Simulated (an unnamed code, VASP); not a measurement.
# Cross-check of MoRu69 ((10-13) twin boundary in hcp Ru) between VASP and the unnamed code

One calculation is typed for both programs; each brings its own data sets. How far apart do they land? The structure shown is the start of the unnamed-code relaxation below; VASP solves that cell, so the two are compared at the walk's first step.

Calculated with the unnamed code; plane waves, with VASP 6.6.1 beside it; PBE.

### Step 1. The structure

The cell holds 70 atoms: 69 Ru and 1 Mo. Cell: a = 9.201 Å, b = 5.430 Å, c = 22.213 Å, α = 90.0°, β = 90.0°, γ = 63.7°. It derives from Ru. Two grains of Ru, one the mirror image of the other in the boundary plane, two boundaries a cell; of 6 trial joints (lateral shifts, openings, close atoms taken out) the lowest after a short relaxation with the MACE-MP-0b2 potential was kept (shift [0, 0] of the surface cell, opening 0.00 A, one of each pair under 1.88 A removed), then its atoms and the cell's length along the normal were relaxed with that potential. Lattice constants are starting values near those of PBE. The structure's axis is c. Nearest the centre at fractional (0.408, 0.694, 0.619): Mo70 at 0.00 Å, Ru69 at 2.60 Å, Ru35 at 2.60 Å, Ru31 at 2.63 Å, Ru29 at 2.66 Å, Ru64 at 2.66 Å, Ru54 at 2.67 Å, Ru32 at 2.71 Å.

### Step 2. The unnamed code: relaxation, PBE

The unnamed code runs on its default PAW (the set named soft_2) files.

The two programs are compared at the cell with which this relaxation starts, whose forces are those of its first step.

Input file input.yaml:

```yaml
crystal:
  lattice:
    - [9.20106, 0.0, 0.0]
    - [2.40338, 4.86915, 0.0]
    - [0.0, 0.0, 22.21325]
  atoms:
    - { symbol: Ru, position: [0.2541, 0.05943, 0.99972] }
    - { symbol: Ru, position: [0.94107, 0.2942, 0.05187] }
    - { symbol: Ru, position: [0.48589, 0.13558, 0.05952] }
    - { symbol: Ru, position: [0.18745, 0.35941, 0.1015] }
    - { symbol: Ru, position: [0.72738, 0.20447, 0.11326] }
    - { symbol: Ru, position: [0.43297, 0.42527, 0.15943] }
    - { symbol: Ru, position: [0.97512, 0.26866, 0.17205] }
    - { symbol: Ru, position: [0.67696, 0.49228, 0.21488] }
    - { symbol: Ru, position: [0.21847, 0.33615, 0.22366] }
    - { symbol: Ru, position: [0.9198, 0.06015, 0.27207] }
    - { symbol: Ru, position: [0.46382, 0.40214, 0.27912] }
    - { symbol: Ru, position: [0.16294, 0.12779, 0.3243] }
    - { symbol: Ru, position: [0.70484, 0.47137, 0.33685] }
    - { symbol: Ru, position: [0.40784, 0.19412, 0.38004] }
    - { symbol: Ru, position: [0.95135, 0.03649, 0.39429] }
    - { symbol: Ru, position: [0.65843, 0.25618, 0.43895] }
    - { symbol: Ru, position: [0.19694, 0.1023, 0.44223] }
    - { symbol: Ru, position: [0.89468, 0.32899, 0.49974] }
    - { symbol: Ru, position: [0.43432, 0.17426, 0.49973] }
    - { symbol: Ru, position: [0.9411, 0.29418, 0.94759] }
    - { symbol: Ru, position: [0.4859, 0.13557, 0.93992] }
    - { symbol: Ru, position: [0.18748, 0.35939, 0.89795] }
    - { symbol: Ru, position: [0.7274, 0.20445, 0.88619] }
    - { symbol: Ru, position: [0.43299, 0.42526, 0.84002] }
    - { symbol: Ru, position: [0.97514, 0.26865, 0.8274] }
    - { symbol: Ru, position: [0.67696, 0.49228, 0.78457] }
    - { symbol: Ru, position: [0.2185, 0.33612, 0.77579] }
    - { symbol: Ru, position: [0.91982, 0.06014, 0.72739] }
    - { symbol: Ru, position: [0.46383, 0.40212, 0.72034] }
    - { symbol: Ru, position: [0.16295, 0.12779, 0.67515] }
    - { symbol: Ru, position: [0.70484, 0.47137, 0.66261] }
    - { symbol: Ru, position: [0.40785, 0.19412, 0.61942] }
    - { symbol: Ru, position: [0.95134, 0.03649, 0.60517] }
    - { symbol: Ru, position: [0.65843, 0.25618, 0.56051] }
    - { symbol: Ru, position: [0.19693, 0.1023, 0.55724] }
    - { symbol: Ru, position: [0.2541, 0.55943, 0.99972] }
    - { symbol: Ru, position: [0.94107, 0.7942, 0.05187] }
    - { symbol: Ru, position: [0.48589, 0.63558, 0.05952] }
    - { symbol: Ru, position: [0.18745, 0.85941, 0.1015] }
    - { symbol: Ru, position: [0.72738, 0.70447, 0.11326] }
    - { symbol: Ru, position: [0.43297, 0.92527, 0.15943] }
    - { symbol: Ru, position: [0.97512, 0.76866, 0.17205] }
    - { symbol: Ru, position: [0.67696, 0.99228, 0.21488] }
    - { symbol: Ru, position: [0.21847, 0.83615, 0.22366] }
    - { symbol: Ru, position: [0.9198, 0.56015, 0.27207] }
    - { symbol: Ru, position: [0.46382, 0.90214, 0.27912] }
    - { symbol: Ru, position: [0.16294, 0.62779, 0.3243] }
    - { symbol: Ru, position: [0.70484, 0.97137, 0.33685] }
    - { symbol: Ru, position: [0.40784, 0.69412, 0.38004] }
    - { symbol: Ru, position: [0.95135, 0.53649, 0.39429] }
    - { symbol: Ru, position: [0.65843, 0.75618, 0.43895] }
    - { symbol: Ru, position: [0.19694, 0.6023, 0.44223] }
    - { symbol: Ru, position: [0.89468, 0.82899, 0.49974] }
    - { symbol: Ru, position: [0.43432, 0.67426, 0.49973] }
    - { symbol: Ru, position: [0.9411, 0.79418, 0.94759] }
    - { symbol: Ru, position: [0.4859, 0.63557, 0.93992] }
    - { symbol: Ru, position: [0.18748, 0.85939, 0.89795] }
    - { symbol: Ru, position: [0.7274, 0.70445, 0.88619] }
    - { symbol: Ru, position: [0.43299, 0.92526, 0.84002] }
    - { symbol: Ru, position: [0.97514, 0.76865, 0.8274] }
    - { symbol: Ru, position: [0.67696, 0.99228, 0.78457] }
    - { symbol: Ru, position: [0.2185, 0.83612, 0.77579] }
    - { symbol: Ru, position: [0.91982, 0.56014, 0.72739] }
    - { symbol: Ru, position: [0.46383, 0.90212, 0.72034] }
    - { symbol: Ru, position: [0.16295, 0.62779, 0.67515] }
    - { symbol: Ru, position: [0.70484, 0.97137, 0.66261] }
    - { symbol: Mo, position: [0.40785, 0.69412, 0.61942] }
    - { symbol: Ru, position: [0.95134, 0.53649, 0.60517] }
    - { symbol: Ru, position: [0.65843, 0.75618, 0.56051] }
    - { symbol: Ru, position: [0.19693, 0.6023, 0.55724] }
kpoints:
  mp_grid: { grid: [2, 3, 1] }
hamiltonian:
  xc: pbe
scf:
  occupations: { method: fermi_dirac, width: 0.1 }
output:
  forces: true
  eigenvalues: true
relax:
  f_tol: 0.05
  max_steps: 90
```

Command:

```sh
> dft run input.yaml --threads 6 --pin off --max-ram 102400MiB --backend cuda --events-out ev --progress --plain --runs-dir out
```

Numbers of over 12 decimals in the logs are rounded to 6 here.

Output:

```text
Engine: dft, x86_64-unknown-linux-gnu
Pseudopotentials: kind: paw
Pseudopotential: Ru, paw, valence charge 16, recommended cutoff 420 eV (normal), Ru.paw
Pseudopotential: Mo, paw, valence charge 14, recommended cutoff 420 eV (normal), Mo.paw
Functional definition: PBE
  parameter kappa = 0.804
  parameter beta = 0.066725
  exchange = pbe_x(kappa = kappa, mu = beta*pi^2/3)
  correlation = pbe_c(beta = beta)
device memory: the entry about to start is reckoned to put 21.5 GiB on a device that reports 64.4 GiB free
GPU FFT provider: cuFFT
GPU libraries: cuBLAS 13.8.2, cuFFT 12.4.0, cuSOLVER 12.3.4
Crystal: 70 atoms, lattice volume = 995.183 Å³
Basis set: ecut = 420 eV, 19417 PW (Γ), exchange–correlation on 128×80×300 points (8 copies of the dense FFT grid, shifted against one another)
Bands: 671, of which v1, the nominal top of the filled ones, is band 559 counted from 1 (558 counted from 0)
Symmetry: 1 space group operations
Space group: P1 (ITA 1), of the structure as read, at distance tolerance 1.0e-4 Å
k-points: 4 of 6 (time reversal used)
Non-local potential: Ru, projectors of the file, l = 0: 3, l = 1: 2, l = 2: 2, l = 3: 1
Non-local potential: Mo, projectors of the file, l = 0: 3, l = 1: 2, l = 2: 2, l = 3: 1
PAW form: soft (Blöchl's): semilocal exchange-correlation on the pseudo side does not see the compensation charge
PAW one-centre angular grid: Ru, 590 points (default); XC on 64 Gauss nodes
PAW one-centre angular grid: Mo, 590 points (default); XC on 64 Gauss nodes
Initial density: superposition of atomic densities (neutral atoms: chi_scale 0, normalization atom), corrected by the library's trained network
Initial wavefunctions: pseudopotential atomic-orbital guess
GPU buffer pool allocated for 384000 grid points (all kernels)
GPU transforms: local potential and band sums: pruned to the plane-wave sphere, on 64×40×150
Functional: x = pbe(κ = 0.804, μ = 0.219515), c = pbe(β = 0.066725)
SCF iter   1: F=—  HF=-410578.767308 eV  |F-HF|=—  |Δ(HF+E_count)|=         —  Δρ=1.02e-2  dr2=9.19e0  ethr=1.77e-3  ⟨swp⟩=5.0  Hψ=8448  notcnv=0  defer=10
preconditioner: auto → Kerker (q_TF=auto, 2.782 Å⁻¹)  [metal: Δε(μ)=0.008 eV  Ē_g=4.618 eV  σ=0.100 eV  W_gap=0.02  n_scr=370 (ndim 8)  ℏωp=27.8 eV  f_vac=0.004  D(μ)=64.27/eV (n_scr^D=640)]
SCF iter   2: F=—  HF=-410578.766808 eV  |F-HF|=—  |Δ(HF+E_count)|=   5.00e-4  Δρ=5.44e-3  dr2=3.21e0  ethr=8.22e-4  ⟨swp⟩=1.0  Hψ=3088  notcnv=0  defer=19
SCF iter   3: F=—  HF=-410578.765262 eV  |F-HF|=—  |Δ(HF+E_count)|=   1.55e-3  Δρ=6.97e-4  dr2=1.24e-1  ethr=2.87e-4  ⟨swp⟩=1.0  Hψ=2658  notcnv=0  defer=19
SCF iter   4: F=—  HF=-410578.765076 eV  |F-HF|=—  |Δ(HF+E_count)|=   1.86e-4  Δρ=2.42e-4  dr2=1.24e-2  ethr=1.11e-5  ⟨swp⟩=2.0  Hψ=3182  notcnv=0  defer=19
SCF iter   5: F=—  HF=-410578.762216 eV  |F-HF|=—  |Δ(HF+E_count)|=   2.86e-3  Δρ=9.70e-5  dr2=6.64e-4  ethr=1.11e-6  ⟨swp⟩=2.0  Hψ=3033  notcnv=0  defer=19
SCF iter   6: F=-410578.762146 eV  HF=-410578.762175 eV  |F-HF|=2.93e-5  |Δ(HF+E_count)|=   4.02e-5  Δρ=3.37e-5  dr2=4.41e-5  ethr=5.59e-9  ⟨swp⟩=7.0  Hψ=10992  notcnv=0
SCF 1 converged in 6 iterations: F = -410578.762146 eV  dr2 = 4.41e-5
  greatest PAW one-centre occupation: 0.998 electrons in one spin orbital (limit 2), on the Mo atom at site 66 (counted from 0), in its partial waves of l = 0
relax step   1: F+E_penalty+E_count = -410578.76214604 eV  Δ(F+E_penalty+E_count) = +0.000e0 eV  max|allowed force component| = 2.840e-1 eV/Å  Δτ_max = 0.0000 Å  (6 SCF iters, dr2 threshold 6.25e-5 eV, accepted)
device memory: the entry about to start is reckoned to put 20.7 GiB (of the 21.5 GiB reckoned in all, the device holds 0.8 GiB already) on a device that reports 63.6 GiB free
GPU FFT provider: cuFFT
GPU libraries: cuBLAS 13.8.2, cuFFT 12.4.0, cuSOLVER 12.3.4
Initial density: handed on by an earlier stage of this run
Initial wavefunctions: those handed on with the density
GPU buffer pool allocated for 384000 grid points (all kernels)
GPU transforms: local potential and band sums: pruned to the plane-wave sphere, on 64×40×150
iter 1 solved again at ethr=5.02e-5 eV; its pass at ethr=3.10e-3 eV (dr2=5.61e-1 eV) is discarded
SCF iter   1: F=—  HF=-410578.809850 eV  |F-HF|=—  |Δ(HF+E_count)|=         —  Δρ=3.20e-3  dr2=5.31e-1  ethr=5.02e-5  ⟨swp⟩=1.0  Hψ=6396  notcnv=0  defer=29
preconditioner: auto → Kerker (q_TF=auto, 2.782 Å⁻¹)  [metal: Δε(μ)=0.004 eV  Ē_g=4.618 eV  σ=0.100 eV  W_gap=0.01  n_scr=370 (ndim 8)  ℏωp=27.8 eV  f_vac=0.004  D(μ)=64.83/eV (n_scr^D=652)]
SCF iter   2: F=—  HF=-410578.797921 eV  |F-HF|=—  |Δ(HF+E_count)|=   1.19e-2  Δρ=1.86e-3  dr2=1.89e-1  ethr=4.75e-5  ⟨swp⟩=1.0  Hψ=2655  notcnv=0  defer=29
SCF iter   3: F=—  HF=-410578.792652 eV  |F-HF|=—  |Δ(HF+E_count)|=   5.27e-3  Δρ=2.79e-4  dr2=5.09e-3  ethr=1.69e-5  ⟨swp⟩=1.0  Hψ=2655  notcnv=0  defer=29
[...]
--- Relaxed structure (4 steps of the walk, 4 accepted, 0 SCFs on fresh bases) ---
  F+E_penalty+E_count = -410578.79976514 eV   max|allowed force component| = 2.941e-2 eV/Å
  atoms:
    - { symbol: Ru, position: [0.254613, 0.059024, 0.999909] }
    - { symbol: Ru, position: [0.941321, 0.293929, 0.051940] }
    - { symbol: Ru, position: [0.486517, 0.135065, 0.059538] }
    - { symbol: Ru, position: [0.187639, 0.359225, 0.101507] }
    - { symbol: Ru, position: [0.727674, 0.204274, 0.113162] }
    - { symbol: Ru, position: [0.433302, 0.425012, 0.159321] }
    - { symbol: Ru, position: [0.975210, 0.268568, 0.171963] }
    - { symbol: Ru, position: [0.676953, 0.492301, 0.214804] }
    - { symbol: Ru, position: [0.218475, 0.336107, 0.223549] }
    - { symbol: Ru, position: [0.919558, 0.060322, 0.271923] }
    - { symbol: Ru, position: [0.463622, 0.402382, 0.278978] }
    - { symbol: Ru, position: [0.162547, 0.128218, 0.324053] }
    - { symbol: Ru, position: [0.704910, 0.471303, 0.336845] }
    - { symbol: Ru, position: [0.407734, 0.194194, 0.379796] }
    - { symbol: Ru, position: [0.950965, 0.036941, 0.394015] }
    - { symbol: Ru, position: [0.658510, 0.255143, 0.438843] }
    - { symbol: Ru, position: [0.196819, 0.101231, 0.442006] }
    - { symbol: Ru, position: [0.894362, 0.329253, 0.499252] }
    - { symbol: Ru, position: [0.432267, 0.175995, 0.499657] }
    - { symbol: Ru, position: [0.941295, 0.293817, 0.947612] }
    - { symbol: Ru, position: [0.486725, 0.134943, 0.940340] }
    - { symbol: Ru, position: [0.187555, 0.359393, 0.898205] }
    - { symbol: Ru, position: [0.727785, 0.204166, 0.886381] }
    - { symbol: Ru, position: [0.433315, 0.425499, 0.840598] }
[...]
- { symbol: Ru, position: [0.219291, 0.835537, 0.775864] }
    - { symbol: Ru, position: [0.918687, 0.562061, 0.728249] }
    - { symbol: Ru, position: [0.463696, 0.902798, 0.720632] }
    - { symbol: Ru, position: [0.161378, 0.628465, 0.675551] }
    - { symbol: Ru, position: [0.704704, 0.971823, 0.662828] }
    - { symbol: Mo, position: [0.405685, 0.695810, 0.618943] }
    - { symbol: Ru, position: [0.949698, 0.537976, 0.605119] }
    - { symbol: Ru, position: [0.657685, 0.758666, 0.560348] }
    - { symbol: Ru, position: [0.195093, 0.600337, 0.556801] }
```

Run time: 11 s. Hardware: 1 × NVIDIA H100 80GB HBM3 with 6 threads of AMD EPYC 7R13 (Zen 3), shared host; peak memory 1.7 GiB.

Reading the cycles: dr2 is the Hartree energy of the density residual (eV), the measure of convergence; HF is the Harris–Foulkes estimate of the energy, which meets the free energy F at convergence.

(Continued in part 2 of 2.)

[Lines on the potential files, build, host, timing and source positions are cut from VASP's logs without a mark.]

[Logs are printed without paths, hosts, clocks, repeated set-up lines and the standing remarks that a program may print on its own settings, such as how far it seeks lower states.]

[Hosts, paths, dates, database ids (printed as entryN), source tags and the programs' standing remarks are cut or masked in the printed files.]

[VASP runs that did not converge can be left out without a line of their own.]
